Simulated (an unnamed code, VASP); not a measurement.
# Cross-check of PtSe2 between VASP and the unnamed code

Wanted: the spread between two codes on one cell, functional and k mesh. The cell is taken from a series of runs on this material, whose earlier steps may have relaxed, scaled, displaced or heated it; both programs get it as it stands.

Main program and level: unnamed code; plane waves, with VASP 6.6.1 beside it; PBE.

### 1. The starting structure

The cell holds 3 atoms: 1 Pt and 2 Se. Cell: a = 3.861 Å, b = 3.861 Å, c = 29.927 Å, α = 90.0°, β = 90.0°, γ = 120.0°. Vacuum lies along c.

Structure file:

```cif
data_structure
_symmetry_space_group_name_H-M 'P 1'
_symmetry_Int_Tables_number 1
_cell_length_a 3.8606
_cell_length_b 3.8606
_cell_length_c 29.9272
_cell_angle_alpha 90.000
_cell_angle_beta 90.000
_cell_angle_gamma 120.000
_cell_volume 386.28
loop_
_atom_site_label
_atom_site_type_symbol
_atom_site_fract_x
_atom_site_fract_y
_atom_site_fract_z
_atom_site_occupancy
Pt1 Pt 0.00000 0.00000 0.33414 1
Se2 Se 0.33333 0.66667 0.37582 1
Se3 Se 0.66667 0.33333 0.29247 1
```

### 2. The unnamed code: zone-centre phonons, PBE, pair 1

The unnamed code runs on its PAW soft_1 files.

Second derivatives magnify differences that forces hide, and they need a tight electronic threshold.

The input, input.yaml:

```yaml
crystal:
  lattice:
    - [3.8606001415, 0.0, 0.0]
    - [-1.9303000708, 3.3433777964, 0.0]
    - [0.0, 0.0, 29.9272]
  atoms:
    - { symbol: Pt, position: [0.0, 0.0, 0.3341441899] }
    - { symbol: Se, position: [0.3333333333, 0.6666666667, 0.3758203613] }
    - { symbol: Se, position: [0.6666666667, 0.3333333333, 0.2924680185] }
  periodic: [true, true, false]
kpoints:
  mp_grid: { grid: [9, 9, 1] }
hamiltonian:
  xc: pbe
  pseudopotentials: { kind: paw, paw: { folder: soft_1 } }
scf:
  occupations: { method: fixed }
output:
  eigenvalues: true
phonons:
  method: dfpt
```

The run is started by

```
dft run input.yaml --threads 4 --pin off --max-ram 16384MiB --backend cpu --events-out ev --progress --plain --runs-dir out
```

Numbers of over 12 decimals in the logs are rounded to 6 here.

What it wrote:

```text
Warning: crystal.symmetry: narrowed to the stabiliser of the run's FFT grids — unitary ops 12 → 6. A phonons.method: dfpt run fills in the rows of the dynamical matrix that it does not solve by its symmetry operations, which is exact only for operations that map its FFT grids onto themselves: filled in by any other, the frequencies could depend on the order in which like atoms are typed, or, by more than the grids' own error, on where the crystal sits among the grids' points. Excluded: 6 operations. The run can therefore solve more perturbations, solve them on more k-points, or both, and cost more. [rest of the remark cut]
Engine: dft, aarch64-unknown-linux-gnu
Pseudopotentials: kind: paw
Pseudopotential: Pt, paw, valence charge 18, recommended cutoff 420 eV (normal), soft_1/Pt.paw
Pseudopotential: Se, paw, valence charge 16, recommended cutoff 420 eV (normal), soft_1/Se.paw
Functional definition: PBE
  parameter kappa = 0.804
  parameter beta = 0.066725
  exchange = pbe_x(kappa = kappa, mu = beta*pi^2/3)
  correlation = pbe_c(beta = beta)
Crystal: 3 atoms, lattice volume = 386.284 Å³
Basis set: ecut = 420 eV, 7649 PW (Γ), exchange–correlation on 54×54×432 points (8 copies of the dense FFT grid, shifted against one another)
Bands: 30, of which v1, the nominal top of the filled ones, is band 25 counted from 1 (24 counted from 0)
Symmetry: 12 space group operations
k-points: 25 of 81 (irreducible under 2 space group operations, time reversal used)
Non-local potential: Pt, projectors of the file, l = 0: 3, l = 1: 2, l = 2: 2, l = 3: 1
Non-local potential: Se, projectors of the file, l = 0: 2, l = 1: 2, l = 2: 3, l = 3: 1
PAW form: soft (Blöchl's): semilocal exchange-correlation on the pseudo side does not see the compensation charge
PAW one-centre angular grid: Pt, 590 points (default); XC on 64 Gauss nodes
PAW one-centre angular grid: Se, 590 points (default); XC on 64 Gauss nodes
Initial density: superposition of atomic densities (neutral atoms: chi_scale 0, normalization atom)
Initial wavefunctions: pseudopotential atomic-orbital guess
Functional: x = pbe(κ = 0.804, μ = 0.219515), c = pbe(β = 0.066725)
SCF iter   1: F=—  HF=-23464.833460 eV  |F-HF|=—  |Δ(HF+E_count)|=         —  Δρ=3.28e-2  dr2=4.73e0  ethr=3.10e-3  ⟨swp⟩=6.1  Hψ=3053  notcnv=0  defer=72
preconditioner: auto → Resta (q_TF=auto, 1.940 Å⁻¹)  ε∞=2.0  [insulator: Δε(μ)=1.554 eV  Ē_g=9.063 eV  n_scr=48 (ndim 8)  ℏωp=8.9 eV  f_vac=0.792  ε∞_Penn≈2.0  vacuum switching on, ρ_ref=6.0e-3 e/Å³]
SCF iter   2: F=—  HF=-23464.764763 eV  |F-HF|=—  |Δ(HF+E_count)|=   6.87e-2  Δρ=2.25e-2  dr2=3.96e0  ethr=3.10e-3  ⟨swp⟩=4.1  Hψ=2025  notcnv=0  defer=75
SCF iter   3: F=—  HF=-23464.027220 eV  |F-HF|=—  |Δ(HF+E_count)|=   7.38e-1  Δρ=7.75e-3  dr2=9.53e-2  ethr=3.10e-3  ⟨swp⟩=3.0  Hψ=1536  notcnv=0  defer=75
SCF iter   4: F=—  HF=-23464.011498 eV  |F-HF|=—  |Δ(HF+E_count)|=   1.57e-2  Δρ=8.24e-4  dr2=3.25e-3  ethr=1.91e-4  ⟨swp⟩=3.0  Hψ=1487  notcnv=0  defer=75
SCF iter   5: F=—  HF=-23464.010862 eV  |F-HF|=—  |Δ(HF+E_count)|=   6.36e-4  Δρ=2.45e-4  dr2=1.60e-4  ethr=6.50e-6  ⟨swp⟩=3.7  Hψ=1567  notcnv=0  defer=75
SCF iter   6: F=—  HF=-23464.010940 eV  |F-HF|=—  |Δ(HF+E_count)|=   7.75e-5  Δρ=5.70e-5  dr2=2.15e-5  ethr=3.19e-7  ⟨swp⟩=3.6  Hψ=1757  notcnv=0  defer=75
SCF iter   7: F=—  HF=-23464.010936 eV  |F-HF|=—  |Δ(HF+E_count)|=   3.41e-6  Δρ=1.77e-5  dr2=1.59e-6  ethr=4.29e-8  ⟨swp⟩=2.8  Hψ=1399  notcnv=0  defer=75
SCF iter   8: F=—  HF=-23464.011031 eV  |F-HF|=—  |Δ(HF+E_count)|=   9.41e-5  Δρ=4.47e-6  dr2=5.81e-8  ethr=3.18e-9  ⟨swp⟩=3.1  Hψ=1341  notcnv=0  defer=75
SCF iter   9: F=—  HF=-23464.011031 eV  |F-HF|=—  |Δ(HF+E_count)|=   8.05e-8  Δρ=1.20e-6  dr2=9.73e-9  ethr=1.16e-10  ⟨swp⟩=3.6  Hψ=1711  notcnv=0  defer=75
SCF iter  10: F=—  HF=-23464.011031 eV  |F-HF|=—  |Δ(HF+E_count)|=  2.26e-10  Δρ=1.58e-7  dr2=1.42e-10  ethr=1.95e-11  ⟨swp⟩=2.9  Hψ=1131  notcnv=0  defer=75
SCF iter  11: F=-23464.011031 eV  HF=-23464.011031 eV  |F-HF|=1.16e-10  |Δ(HF+E_count)|=  4.80e-10  Δρ=3.97e-8  dr2=6.69e-12  ethr=1.00e-12  ⟨swp⟩=26.8  Hψ=7247  notcnv=0
SCF 1 converged in 11 iterations: F = -23464.011031 eV  dr2 = 6.69e-12
  greatest PAW one-centre occupation: 1.000 electrons in one spin orbital (limit 2), on the Pt atom at site 0 (counted from 0), in its partial waves of l = 0
DFPT response loops at Γ: preconditioner auto → none (the input reference at scf.mixing.eps_inf says where Resta's filter doesn't serve); β = 0.50; Broyden in place of MSR1
SCF converged after 11 iterations
Free energy (F): -23464.011031 eV
Harris-Foulkes:  -23464.011031 eV  (|F-HF|=1.16e-10)
Internal energy: -23464.011031 eV  (E = F + TS)
E sigma→0 (E₀):  -23464.011031 eV
Fermi energy:    -5.698308 eV
--- Per-component energies (eV) ---
  E_band       = -1847.157369
  E_kinetic    = 813.607860
  E_local      = -116090.457999  (includes V_loc(G=0)·N_el)
  E_nonlocal   = -504.348070
  E_hartree    = 57539.570994
  E_xc         = -400.842722
  E_vxc        = -449.840305  (∫ρ·V_xc dr)
  E_paw        = -13744.540317  (= ΣΔE_a)
  E_vpaw       = -695.261344  (= ΣTr[D̂ρ^β])
  E_aug_tail   = 0.000361  (compensation charges beyond the density's cutoff)
  E_ewald      = 48922.998862
  E_smearing   = -0.000000  (= −TS)
  E_closure    = -0.000000  (closes the sum)
  Σ components = -23464.011031   (vs F -23464.011031, Δ=0.00e0)
--- Band table (eV; the first three rows and the last of 25) ---
  k-point 0: bands = [... 21 lower, -6.7992, -6.1820, -5.9434, -5.9434, -2.9840, -2.9840, -1.3867 (-1.3867°), -0.5145, ... 1 higher]
  k-point 1: bands = [... 21 lower, -7.2820, -5.9763, -5.9631, -5.9054, -3.6679, -3.1419, -0.9293 (-0.9293°), -0.2749, ... 1 higher]
  k-point 2: bands = [... 21 lower, -7.7882, -6.2086, -6.2070, -5.6983, -4.4766, -3.3132, -0.2540 (-0.2540°), -0.0730, ... 1 higher]
  k-point 24: bands = [... 21 lower, -7.9831, -7.2250, -7.0274, -5.9788, -4.1309, -3.8037, 0.1213 (0.1213°), 0.8557, ... 1 higher]
  ° read free of the cell's end (the report's vacuum.weakly_bound_levels)
--- Phonons (Γ-DFPT): 6 representative perturbations + reference, on 25 of 81 k-points (Σ response iterations 25) ---
  ASR residual: 1.230e-4 → 0.000e0 eV/Å²; symmetrization residual: 3.831e-5 eV/Å²
  The last average, over the group as it would stand without the narrowing to the FFT grids, took up to 3.772e-6 eV/Å² of the zone centre's force constants
  ASR residual per site (eV/Å²): 1.23e-4 4.18e-5 2.61e-5
  Γ frequencies (cm⁻¹): 0.00 0.00 0.00 165.48 165.48 188.63 196.33 196.33 217.33
  non-analytic LO–TO correction: not included (Born effective charges unavailable; polar crystals: no LO–TO splitting at Γ)
```

Wall time 50 s (4 threads of Arm Neoverse V2, shared host); peak memory 1.4 GiB.

(Continued in part 2 of 3.)

[Lines on the potential files, build, host, timing and source positions are cut from VASP's logs without a mark.]

[Logs are printed without paths, hosts, clocks, repeated set-up lines and the standing remarks that a program may print on its own settings, such as how far it seeks lower states.]

[Hosts, paths, dates, database ids (printed as entryN), source tags and the programs' standing remarks are cut or masked in the printed files.]

[VASP runs that did not converge can be left out without a line of their own.]
